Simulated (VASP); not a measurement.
Here is a VASP 6.6.1 calculation.

INCAR

```
ALGO = Normal
BPARAM = 11.95
CPARAM = 0.0093
EDIFF = 1E-6
ENCUT = 520
ISIF = 2
ISMEAR = -1
ISPIN = 2
IVDW_NL = 2
LASPH = T
LCHARG = F
LMAXMIX = 4
LMIXTAU = T
LORBIT = 11
LREAL = F
LUSE_VDW = T
LWAVE = F
MAGMOM = 1 1 1 1 1 0 0
METAGGA = R2SCAN
NBANDS = 42
NELM = 100
PREC = Accurate
SIGMA = 0.05
```

The input KPOINTS:

```
k-points
0
Gamma
  12 12 1
```

File POSCAR:

```
Ni5C2
1.0
    2.4920000000      0.0000000000      0.0000000000
   -1.2460000000      2.1581353062      0.0000000000
    0.0000000000      0.0000000000     23.1860000000
Ni C
5 2
Direct
    0.0000000000      0.0000000000      0.2803415854
    0.3333333333      0.6666666667      0.3680669369
    0.6666666667      0.3333333333      0.4557922884
    0.0000000000      0.0000000000      0.5435176400
    0.3333333333      0.6666666667      0.6312429915
    0.3333333333      0.6666666667      0.7196584146
    0.6666666667      0.3333333333      0.7196584146
```

Potentials or basis: VASP PAW PBE potentials, release 64 (Ni, C).

Launch:

```sh
$ cat potpaw_PBE.64/Ni/POTCAR potpaw_PBE.64/C/POTCAR > POTCAR
$ mpirun -np 1 vasp_std > vasp.out
```

Problem. Predict the net moment.

Solution. 3.73 μB per cell.

Problem. What does it give for the band gap on the k mesh?

Solution. None (metal or under the smearing width).

Forces on the atoms (eV/Å):
```
Ni   0.000  0.000  0.420
Ni   0.000  0.000 -0.160
Ni   0.000  0.000 -0.013
Ni   0.000  0.000  0.076
Ni   0.000  0.000 -0.621
C    0.000  0.000  0.361
C    0.000  0.000 -0.062
```

Caveat: the PAW data sets were made with another functional, which shifts forces and pressure a little.

Time and hardware: the VASP run behind this (7 atoms in its input) needed 37 min of wall time on one MPI rank of Intel Xeon Platinum 8488C (Sapphire Rapids). The host was shared with other jobs, which can slow a run.
